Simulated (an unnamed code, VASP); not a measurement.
# Cross-check of BAs (honeycomb BAs 6 layers, AA') between VASP and the unnamed code

Wanted: the spread between two codes on one cell, functional and k mesh. Of the first pair: The structure shown is the start of the unnamed-code relaxation below; VASP solves that cell, so the two are compared at the walk's first step.

Main program and level: unnamed code; plane waves, with VASP 6.6.1 beside it; PBE with D3(BJ).

## (1) The starting structure

The cell holds 12 atoms: 6 As and 6 B. Its edges and angles: a = 3.390 Å, b = 3.390 Å, c = 61.000 Å, α = 90.0°, β = 90.0°, γ = 120.0°. Vacuum lies along c.

## (2) the unnamed code: relaxation, PBE with D3(BJ)

The unnamed code runs on its default PAW (the set named soft_2) files.

The two programs are compared at the cell with which this relaxation starts, whose forces are those of its first step.

Contents of input.yaml:

```yaml
crystal:
  lattice:
    - [3.39, 0.0, 0.0]
    - [-1.695, 2.9358261188, 0.0]
    - [0.0, 0.0, 61.0000000018]
  atoms:
    - { symbol: As, position: [0.6666666667, 0.3333333333, 0.3770491803] }
    - { symbol: B, position: [0.3333333333, 0.6666666667, 0.3770491803] }
    - { symbol: As, position: [0.3333333333, 0.6666666667, 0.4262295082] }
    - { symbol: B, position: [0.6666666667, 0.3333333333, 0.4262295082] }
    - { symbol: As, position: [0.6666666667, 0.3333333333, 0.475409836] }
    - { symbol: B, position: [0.3333333333, 0.6666666667, 0.475409836] }
    - { symbol: As, position: [0.3333333333, 0.6666666667, 0.524590164] }
    - { symbol: B, position: [0.6666666667, 0.3333333333, 0.524590164] }
    - { symbol: As, position: [0.6666666667, 0.3333333333, 0.5737704918] }
    - { symbol: B, position: [0.3333333333, 0.6666666667, 0.5737704918] }
    - { symbol: As, position: [0.3333333333, 0.6666666667, 0.6229508197] }
    - { symbol: B, position: [0.6666666667, 0.3333333333, 0.6229508197] }
  periodic: [true, true, false]
kpoints:
  mp_grid: { grid: [12, 12, 1] }
hamiltonian:
  xc: pbe
  dispersion: d3bj
scf:
  occupations: { method: fermi_dirac, width: 0.05 }
  convergence: { dr2_threshold: 1.0e-09 }
relax:
  f_tol: 0.004
  max_steps: 90
  cell: {}
output:
  write_potential: true
  write_density: true
  volumetric_format: npy
```

Launch:

```bash
> dft run input.yaml --threads 4 --pin off --max-ram 8192MiB --backend cpu --events-out ev --progress --plain --runs-dir out
```

Numbers of over 12 decimals in the logs are rounded to 6 here.

Log:

```text
Warning: relax.cell: scf.convergence.dr2_threshold = 1e-9 eV is looser than the 1.91999999942e-10 eV advised for a relaxation that steers and ends on the stress (1e-10 eV for each atom of the cell: 12, times the square of relax.cell.stress_2d_tol = 0.05 N/m over 25.0 Å (the atoms' height at the walk's start and 5 Å past either face), 2.000e-2 GPa, over a crystal's default 0.05). What an SCF threshold leaves in a stress goes as its square root, and in the free energy as the threshold itself, and one threshold admits the most on a small cell: [figures from the program's tests cut] Set scf.convergence.dr2_threshold to 1.91999999942e-10 eV or tighter. [rest of the remark cut]
Engine: dft, aarch64-unknown-linux-gnu
Pseudopotentials: kind: paw
Pseudopotential: As, paw, valence charge 15, recommended cutoff 420 eV (normal), As.paw
Pseudopotential: B, paw, valence charge 3, recommended cutoff 420 eV (normal), B.paw
Functional definition: PBE
  parameter kappa = 0.804
  parameter beta = 0.066725
  exchange = pbe_x(kappa = kappa, mu = beta*pi^2/3)
  correlation = pbe_c(beta = beta)
Crystal: 12 atoms, lattice volume = 607.099 Å³
Basis set: ecut = 420 eV, 11927 PW (Γ), exchange–correlation on 48×48×864 points (8 copies of the dense FFT grid, shifted against one another)
Bands: 66, of which v1, the nominal top of the filled ones, is band 54 counted from 1 (53 counted from 0)
Symmetry: 12 space group operations
Space group: P-3m1 (ITA 164), of the structure as read, at distance tolerance 8.5e-5 Å
k-points: 19 of 144
Non-local potential: As, projectors of the file, l = 0: 2, l = 1: 2, l = 2: 3, l = 3: 1
Non-local potential: B, projectors of the file, l = 0: 2, l = 1: 2, l = 2: 1
PAW form: soft (Blöchl's): semilocal exchange-correlation on the pseudo side does not see the compensation charge
PAW one-centre angular grid: As, 590 points (default); XC on 64 Gauss nodes
PAW one-centre angular grid: B, 110 points (default); XC on 64 Gauss nodes
Initial density: superposition of atomic densities (neutral atoms: chi_scale 0, normalization atom), corrected by the library's trained network
Initial wavefunctions: pseudopotential atomic-orbital guess
Functional: x = pbe(κ = 0.804, μ = 0.219515), c = pbe(β = 0.066725)
SCF iter   1: F=—  HF=-30069.562039 eV  |F-HF|=—  |Δ(HF+E_count)|=         —  Δρ=1.66e-3  dr2=8.47e-2  ethr=1.77e-3  ⟨swp⟩=13.5  Hψ=6884  notcnv=0  defer=8
preconditioner: auto → LDOS  [metal: Δε(μ)=0.026 eV  Ē_g=9.667 eV  σ=0.050 eV  W_gap=0.13  n_scr=38 (ndim 8)  ℏωp=10.4 eV  f_vac=0.689  D(μ)=3.69/eV (n_scr^D=20)  β→1.0]
SCF iter   2: F=—  HF=-30069.548700 eV  |F-HF|=—  |Δ(HF+E_count)|=   1.33e-2  Δρ=6.27e-4  dr2=5.40e-3  ethr=7.85e-5  ⟨swp⟩=3.5  Hψ=2718  notcnv=0  defer=73
SCF iter   3: F=—  HF=-30069.548578 eV  |F-HF|=—  |Δ(HF+E_count)|=   1.22e-4  Δρ=3.77e-4  dr2=3.12e-3  ethr=5.00e-6  ⟨swp⟩=3.1  Hψ=2644  notcnv=0  defer=73
SCF iter   4: F=—  HF=-30069.548000 eV  |F-HF|=—  |Δ(HF+E_count)|=   5.78e-4  Δρ=5.72e-5  dr2=1.55e-4  ethr=2.89e-6  ⟨swp⟩=2.7  Hψ=1909  notcnv=0  defer=73
SCF iter   5: F=—  HF=-30069.548007 eV  |F-HF|=—  |Δ(HF+E_count)|=   6.81e-6  Δρ=2.24e-5  dr2=3.92e-6  ethr=1.43e-7  ⟨swp⟩=3.0  Hψ=2060  notcnv=0  defer=73
SCF iter   6: F=—  HF=-30069.548043 eV  |F-HF|=—  |Δ(HF+E_count)|=   3.60e-5  Δρ=7.51e-6  dr2=5.08e-7  ethr=3.63e-9  ⟨swp⟩=3.2  Hψ=2538  notcnv=0  defer=71
SCF iter   7: F=—  HF=-30069.548044 eV  |F-HF|=—  |Δ(HF+E_count)|=   5.84e-7  Δρ=2.37e-6  dr2=1.27e-7  ethr=4.70e-10  ⟨swp⟩=2.8  Hψ=2450  notcnv=0  defer=71
SCF iter   8: F=—  HF=-30069.548044 eV  |F-HF|=—  |Δ(HF+E_count)|=   1.81e-8  Δρ=9.79e-7  dr2=9.40e-9  ethr=1.18e-10  ⟨swp⟩=3.0  Hψ=2524  notcnv=0  defer=71
SCF iter   9: F=-30069.548044 eV  HF=-30069.548044 eV  |F-HF|=1.03e-8  |Δ(HF+E_count)|=   2.05e-8  Δρ=2.72e-7  dr2=7.19e-10  ethr=1.00e-12  ⟨swp⟩=12.2  Hψ=9348  notcnv=0
SCF 1 converged in 9 iterations: F = -30069.548044 eV  dr2 = 7.19e-10
  greatest PAW one-centre occupation: 0.999 electrons in one spin orbital (limit 2), on the As atom at site 6 (counted from 0), in its partial waves of l = 2
relax step   1: F+E_penalty+E_count = -30069.54804359 eV  Δ(F+E_penalty+E_count) = +0.000e0 eV  max|allowed force component| = 4.453e-1 eV/Å  Δτ_max = 0.0000 Å  P = -1.880 N/m  Ω = 607.099 Å³  fix = [c, alpha, beta]  reactions: c -0.000 N/m  (9 SCF iters, accepted)
Crystal: 12 atoms, lattice volume = 605.669 Å³
[...]
basis re-selected at this cell: Δ(F+E_penalty+E_count) = +1.647e-3 eV, ΔP = -0.026 N/m vs the last step (what re-selecting the basis moved, of the pressure what is left beyond the Pulay correction that the steps carried, after the strain that the cell walked since its last selection, with what the two solves' SCF thresholds leave and, on support functions, any second-order correction that the steps lacked; it is no m [...]
WARN: The output density's exchange-correlation potential varies sharply where the density is thin. Do not read a vacuum level from v_tot or v_xc, or from such a field of the output density. On a cell that repeats whose density bears no net charge and no dipole along the vacuum's axis use v_es (v_loc + v_h of the components); under efield.dipole_correction with no amplitude use v_es + v_field, which holds any externa [...]
SCF converged after 5 iterations
Free energy (F): -30071.388148 eV
Harris-Foulkes:  -30071.388148 eV  (|F-HF|=3.44e-9)
Internal energy: -30071.342763 eV  (E = F + TS)
E sigma→0 (E₀):  -30071.365455 eV
Entropy (-TS):   -0.045386 eV (-3.782 meV/atom)
Fermi energy:    -5.271238 eV
--- Per-component energies (eV) ---
  E_band       = -3008.263434
  E_kinetic    = 904.006737
  E_local      = -1035836.823237  (includes V_loc(G=0)·N_el)
  E_nonlocal   = -3945.285207
  E_hartree    = 517603.063390
  E_xc         = -664.860806
  E_vxc        = -700.749909  (∫ρ·V_xc dr)
  E_paw        = -11489.978078  (= ΣΔE_a)
  E_vpaw       = 1364.468435  (= ΣTr[D̂ρ^β])
  E_aug_tail   = 0.000038  (compensation charges beyond the density's cutoff)
  E_ewald      = 503361.965245
  E_disp       = -3.430845  (pairwise vdW)
  E_smearing   = -0.045386  (= −TS)
  E_closure    = 0.000000  (closes the sum)
  Σ components = -30071.388148   (vs F -30071.388148, Δ=0.00e0)
--- Forces (eV/Å), atoms counted from 1 ---
  atom   1  As     0.00000000     0.00000000    -0.00025060
  atom   2  B      0.00000000    -0.00000000     0.00004656
  atom   3  As     0.00000000     0.00000000    -0.00271966
  atom   4  B      0.00000000     0.00000000     0.00254014
  atom   5  As     0.00000000    -0.00000000    -0.00262992
  atom   6  B     -0.00000000    -0.00000000     0.00150907
  atom   7  As     0.00000000     0.00000000     0.00262992
  atom   8  B      0.00000000     0.00000000    -0.00150907
  atom   9  As     0.00000000    -0.00000000     0.00271966
  atom  10  B      0.00000000    -0.00000000    -0.00254014
  atom  11  As     0.00000000    -0.00000000     0.00025060
  atom  12  B      0.00000000     0.00000000    -0.00004656
  max |Σ_I F_I| component: 1.48e-16 eV/Å
--- 2D stress c σ (N/m, compression-positive) ---
       -0.036567       0.000000       0.000000
        0.000000      -0.036567       0.000000
        0.000000       0.000000      -0.000000
  P = ½ c Tr σ = -0.0366 N/m
--- Band table (eV; the first three rows and the last of 19) ---
  k-point 0: bands = [... 50 lower, -5.2682, -5.2619, -5.2352, -5.2352, -4.2057, -3.1450, -2.6177, -2.4592, ... 8 higher]
  k-point 1: bands = [... 50 lower, -5.9089, -5.4814, -5.4470, -5.1824, -4.1518, -2.7791, -2.6303, -2.2666, ... 8 higher]
  k-point 2: bands = [... 50 lower, -6.2551, -5.9727, -5.9361, -5.1390, -4.3729, -3.2437, -2.9480, -2.3757, ... 8 higher]
  k-point 18: bands = [... 50 lower, -8.3282, -8.3282, -5.8163, -5.8163, -5.0799, -5.0799, -2.7165, -1.9967, ... 8 higher]
  the weakly bound empty levels are not read free of the cell's end (no_gap_told)
--- Relaxed structure (29 steps of the walk, 27 accepted, 1 SCFs on fresh bases) ---
  F+E_penalty+E_count = -30071.38814810 eV   max|allowed force component| = 2.720e-3 eV/Å   (the final SCF, on the basis selected at the relaxed cell)
  cell:  # Å, volume = 596.8400 Å³
    - [3.361234, 0, 0]
    - [-1.680617, 2.910914, 0]
    - [0, 0, 61.0000000018]
  atoms:
    - { symbol: As, position: [0.666667, 0.333333, 0.380326] }
    - { symbol: B, position: [0.333333, 0.666667, 0.390735] }
    - { symbol: As, position: [0.333333, 0.666667, 0.426108] }
    - { symbol: B, position: [0.666667, 0.333333, 0.436926] }
    - { symbol: As, position: [0.666667, 0.333333, 0.472236] }
    - { symbol: B, position: [0.333333, 0.666667, 0.481281] }
    - { symbol: As, position: [0.333333, 0.666667, 0.527764] }
    - { symbol: B, position: [0.666667, 0.333333, 0.518719] }
    - { symbol: As, position: [0.666667, 0.333333, 0.573892] }
    - { symbol: B, position: [0.333333, 0.666667, 0.563074] }
    - { symbol: As, position: [0.333333, 0.666667, 0.619674] }
    - { symbol: B, position: [0.666667, 0.333333, 0.609265] }
```

It took 6 min on 4 threads of Arm Neoverse V2, shared host; peak memory 1.6 GiB.

Reading the cycles: dr2 is the Hartree energy of the density residual (eV), the measure of convergence; HF is the Harris–Foulkes estimate of the energy, which meets the free energy F at convergence.

[end of part 1 of 2]

[Lines on the potential files, build, host, timing and source positions are cut from VASP's logs without a mark.]

[Logs are printed without paths, hosts, clocks, repeated set-up lines and the standing remarks that a program may print on its own settings, such as how far it seeks lower states.]

[Hosts, paths, dates, database ids (printed as entryN), source tags and the programs' standing remarks are cut or masked in the printed files.]

[VASP runs that did not converge can be left out without a line of their own.]
